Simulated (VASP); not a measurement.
An input for Quantum ESPRESSO's pw.x (written as the equivalent of a VASP run, and not itself run):

```
&CONTROL
  calculation = 'scf'
  pseudo_dir = './pseudo'
  outdir = './out'
  tprnfor = .true.
  tstress = .true.
/
&SYSTEM
  ibrav = 0
  nat = 2
  ntyp = 2
  ecutwfc = 88
  occupations = 'smearing'
  smearing = 'fermi-dirac'
  degauss = 0.00735
  input_dft = 'pz'
/
&ELECTRONS
  conv_thr = 7.3e-08
  electron_maxstep = 100
/
ATOMIC_SPECIES
  Sc 44.956 Sc.upf
  Ru 101.070 Ru.upf
CELL_PARAMETERS angstrom
     3.1345590    0.0000000    0.0000000
     0.0000000    3.1345590    0.0000000
     0.0000000    0.0000000    3.1345590
ATOMIC_POSITIONS crystal
  Sc   0.5000000  0.5000000  0.5000000
  Ru   0.0000000  0.0000000  0.0000000
K_POINTS automatic
  14 14 14 0 0 0
```

Question: Write the VASP files for the same calculation (LDA).

Answer: One answer among several that fit: 
INCAR:
```
! general
SYSTEM  = ScRu
PREC    = Accurate
ENCUT   = 300
LREAL   = F
LASPH   = T

! electronic loop
EDIFF   = 1E-6
NELM    = 100
ALGO    = Normal
LMAXMIX = 4

! smearing
ISMEAR  = -1
SIGMA   = 0.1

! ions
ISIF    = 2

! output
LWAVE   = F
LCHARG  = F
```

KPOINTS:
```
Automatic mesh
0
G
14 14 14
0 0 0
```

**POSCAR**
```
ScRu
3.1345590
  1.0000000000   0.0000000000   0.0000000000
  0.0000000000   1.0000000000   0.0000000000
  0.0000000000   0.0000000000   1.0000000000
Sc Ru
1 1
Direct
  0.5000000000   0.5000000000   0.5000000000
  0.0000000000   0.0000000000   0.0000000000
```

POTCAR, in this order: Sc_sv Ru_pv (LDA.64 set). Program: vasp_std.

The two are equivalent in intent, not identical: the potentials are each code's own (VASP's PAW set, PseudoDojo norm-conserving files in pw.x), so ENCUT and ecutwfc are chosen apart and not converted; conv_thr bounds pw.x's estimated SCF error, while EDIFF bounds the energy change between steps.

The structure comes from a computed database's ScRu entry; how it stands against other phases isn't given here. The cell was not relaxed at this level, and its volume differs by -5.9 % from the start's.
